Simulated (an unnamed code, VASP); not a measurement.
# SnS2: VASP beside the unnamed code, part 3 of 3

One calculation is typed for both programs; each brings its own data sets. How far apart do they land? Of the first pair: The structure shown is the end of the unnamed-code relaxation below.

VASP 6.6.1 and the unnamed code.

So far. Step 3 (VASP: single point, PBE with D3(BJ), relaxed cell, pair …): The run ends at a pressure of -0.04 GPa, with forces up to 0.0061 eV/Å.

## Step 6: VASP: single point, PBE with D3(BJ), start cell, pair 2 (continued)

Level of this step: PBE with D3(BJ); plane waves and PAW (Sn_d, S) (VASP).

Numbers of over 12 decimals in the logs are rounded to 6 here.

Parts of OUTCAR (step 6):

```text
 Edisp (eV)   -3.62296

  Total       1.83747     1.83747     1.64348    -0.00000     0.00000     0.00000
  in kB       3.92073     3.92073     3.50680    -0.00000     0.00000     0.00000
  external pressure =        3.78 kB  Pullay stress =        0.00 kB

 POSITION                                       TOTAL-FORCE (eV/Angst)
 -----------------------------------------------------------------------------------
      0.00000      0.00000      9.47001         0.000000     -0.000000      0.029671
      0.00000      0.00000     15.37000         0.000000     -0.000000      0.000652
      0.00000      0.00000     21.27000        -0.000000      0.000000     -0.000652
      0.00000      0.00000     27.16999        -0.000000     -0.000000     -0.029671
     -0.00000      2.10733     10.94001        -0.000000     -0.000000      0.197435
      1.82500      1.05366      8.00001        -0.000000     -0.000000     -0.198379
     -0.00000      2.10733     16.84000        -0.000000      0.000000      0.186645
      1.82500      1.05366     13.90001         0.000000     -0.000000     -0.186381
     -0.00000      2.10733     22.73999        -0.000000      0.000000      0.186381
      1.82500      1.05366     19.80000         0.000000     -0.000000     -0.186645
     -0.00000      2.10733     28.63999         0.000000     -0.000000      0.198379
      1.82500      1.05366     25.69999         0.000000     -0.000000     -0.197435
 -----------------------------------------------------------------------------------
    total drift:                               -0.000000     -0.002036      0.001239

  FREE ENERGIE OF THE ION-ELECTRON SYSTEM (eV)
  ---------------------------------------------------
  free  energy   TOTEN  =       -56.2755555688 eV

  energy  without entropy=      -56.2755555688  energy(sigma->0) =      -56.27555557

[... 1 part as in an earlier step ...]

[... 2 further parts left out ...]
[key lines of the parts left out:]
E-fermi :  -1.8343
```

The run ends at a pressure of 0.38 GPa, with forces up to 0.20 eV/Å.

## Step 7: Comparison

What differs besides the data sets and the points named for the pairs above, as far as they apply: the unnamed code takes its cutoff from its data sets, VASP runs at 400 eV. Total energies have different zeros and are not compared.

Forces on 7 of the 12 atoms, those with the largest forces and the largest differences (eV/Å; atoms numbered as in POSCAR):

```csv
atom,"unnamed code x, y, z","VASP x, y, z"
S5,"0.000, 0.000, 0.203","0.000, 0.000, 0.197"
S6,"0.000, 0.000, -0.204","0.000, 0.000, -0.198"
S7,"0.000, 0.000, 0.193","0.000, 0.000, 0.187"
S9,"0.000, 0.000, 0.192","0.000, 0.000, 0.186"
S10,"0.000, 0.000, -0.193","0.000, 0.000, -0.187"
S11,"0.000, 0.000, 0.204","0.000, 0.000, 0.198"
S12,"0.000, 0.000, -0.203","0.000, 0.000, -0.197"
```

The forces differ by 2.7 meV/Å r.m.s., which is 3.0 % of the r.m.s. force of 0.091 eV/Å (both taken over all components). Where the cell holds vacuum, a pressure given here is an average over it and none of the material.

## Step 8: unnamed code: relaxation, PBE with D3(BJ)

This run makes the geometry at which the two programs are then compared.

The structure compared here is the end of the unnamed-code relaxation.

This is the run of step 5 again, met here at its other cell.

## Step 9: VASP: single point, PBE with D3(BJ), relaxed cell, pair 3

The same cell, functional, mesh and smearing now go to VASP, with its own data sets.

File INCAR:

```
SYSTEM = SnS2
PREC = Accurate
ENCUT = 400
EDIFF = 1E-06
NELM = 120
ISMEAR = 0
SIGMA = 0.02
LREAL = .FALSE.
ALGO = Normal
GGA = PE
IVDW = 12
NBANDS = 64
LORBIT = 11
LWAVE = .FALSE.
LCHARG = .FALSE.
ISIF = 2
LDIPOL = .TRUE.
IDIPOL = 3
DIPOL = 0.5 0.5 0.281
LVHAR = .TRUE.
LASPH = .TRUE.
GGA_COMPAT = .FALSE.
EFERMI = MIDGAP
NELMDL = -8
KPAR = 2
```

File POSCAR:

```
SnS2
1.0
    3.6682245912      0.0000000000      0.0000000000
   -1.8341122956      3.1767756828      0.0000000000
    0.0000000000      0.0000000000     65.0799430400
Sn S
4 8
Direct
    0.0000000000      0.0000000000      0.1475346707
    0.0000000000      0.0000000000      0.2368495553
    0.0000000000      0.0000000000      0.3261503228
    0.0000000000      0.0000000000      0.4154652074
    0.3333333333      0.6666666667      0.1702724349
    0.6666666667      0.3333333333      0.1247593458
    0.3333333333      0.6666666667      0.2595729639
    0.6666666667      0.3333333333      0.2141252801
    0.3333333333      0.6666666667      0.3488745980
    0.6666666667      0.3333333333      0.3034269142
    0.3333333333      0.6666666667      0.4382405324
    0.6666666667      0.3333333333      0.3927274433
```

File KPOINTS:

```
Automatic mesh
0
Gamma
9 9 1
0 0 0
```

PAW data sets: Sn_d and S (PBE family, release 64).

Started as:

```console
$ mpirun -np 2 vasp_std
```

The program printed:

```text
[... set-up lines as in an earlier step ...]
 entering main loop
       N       E                     dE             d eps       ncg     rms          rms(c)
DAV:   1     0.879837984407E+03    0.87984E+03   -0.40258E+04  1840   0.120E+03
DAV:   2     0.702118882351E+02   -0.80963E+03   -0.79213E+03  1904   0.306E+02
DAV:   3    -0.485103325097E+02   -0.11872E+03   -0.11765E+03  1840   0.144E+02
DAV:   4    -0.544519454697E+02   -0.59416E+01   -0.59087E+01  1896   0.362E+01
[...]
DAV:  19    -0.526643397978E+02   -0.15402E-04   -0.44829E-07  1104   0.350E-03    0.894E-03
DAV:  20    -0.526643861336E+02   -0.46336E-04   -0.41530E-06  1368   0.481E-03    0.597E-03
DAV:  21    -0.526643862348E+02   -0.10117E-06   -0.19787E-07  1104   0.206E-03
   1 F= -.56295617E+02 E0= -.56295617E+02  d E =0.000000E+00
```

From OUTCAR (step 9):

```text
 Edisp (eV)   -3.63123

  Total      -0.22917    -0.22917    -0.15390     0.00000     0.00000    -0.00000
  in kB      -0.48416    -0.48416    -0.32514     0.00000     0.00000    -0.00000
  external pressure =       -0.43 kB  Pullay stress =        0.00 kB

 POSITION                                       TOTAL-FORCE (eV/Angst)
 -----------------------------------------------------------------------------------
      0.00000      0.00000      9.60155         0.000000     -0.000000     -0.000244
      0.00000      0.00000     15.41416         0.000000     -0.000000     -0.000002
      0.00000      0.00000     21.22584        -0.000000      0.000000      0.000002
      0.00000      0.00000     27.03845        -0.000000     -0.000000      0.000244
     -0.00000      2.11785     11.08132         0.000000     -0.000000     -0.005822
      1.83411      1.05893      8.11933        -0.000000     -0.000000      0.005051
     -0.00000      2.11785     16.89299         0.000000     -0.000000     -0.006051
      1.83411      1.05893     13.93526         0.000000     -0.000000      0.006106
     -0.00000      2.11785     22.70474        -0.000000      0.000000     -0.006106
      1.83411      1.05893     19.74701        -0.000000     -0.000000      0.006051
     -0.00000      2.11785     28.52067         0.000000     -0.000000     -0.005051
      1.83411      1.05893     25.55868         0.000000      0.000000      0.005822
 -----------------------------------------------------------------------------------
    total drift:                               -0.000000     -0.000000      0.000699

  FREE ENERGIE OF THE ION-ELECTRON SYSTEM (eV)
  ---------------------------------------------------
  free  energy   TOTEN  =       -56.2956173211 eV

  energy  without entropy=      -56.2956173211  energy(sigma->0) =      -56.29561732

[... 1 part as in an earlier step ...]

[... 2 further parts left out ...]
[key lines of the parts left out:]
E-fermi :  -1.8692
```

The run ends at a pressure of -0.04 GPa, with forces up to 0.0061 eV/Å.

## Step 10: Side by side

Both answers:

```csv
quantity,unnamed code,VASP,difference
gap on the k mesh (eV),1.401,1.409,-0.008
```

The largest component of a force difference here is 6 meV/Å. A gap on the mesh is an upper bound, since the band edges may lie between its points. Where the cell holds vacuum, a pressure given here is an average over it and none of the material.

## Step 11: Summary of results

* difference in gap on the k mesh (single point, PBE with D3(BJ), relaxed cell, pair 1): -0.0082 eV
* r.m.s. force difference (single point, PBE with D3(BJ), start cell, pair 2): 2.7 meV/Å
* difference in gap on the k mesh (single point, PBE with D3(BJ), relaxed cell, pair 3): -0.0082 eV

What this shows: The r.m.s. force difference is 2.7 meV/Å (single point, PBE with D3(BJ), start cell, pair 2), within the 12 meV/Å picked in this series as the mark of a large difference. How closely two codes agree says nothing of how well the functional describes the real material.

[Lines on the potential files, build, host, timing and source positions are cut from VASP's logs without a mark.]

[Logs are printed without paths, hosts, clocks, repeated set-up lines and the standing remarks that a program may print on its own settings, such as how far it seeks lower states.]

[Hosts, paths, dates, database ids (printed as entryN), source tags and the programs' standing remarks are cut or masked in the printed files.]

[VASP runs that did not converge can be left out without a line of their own.]
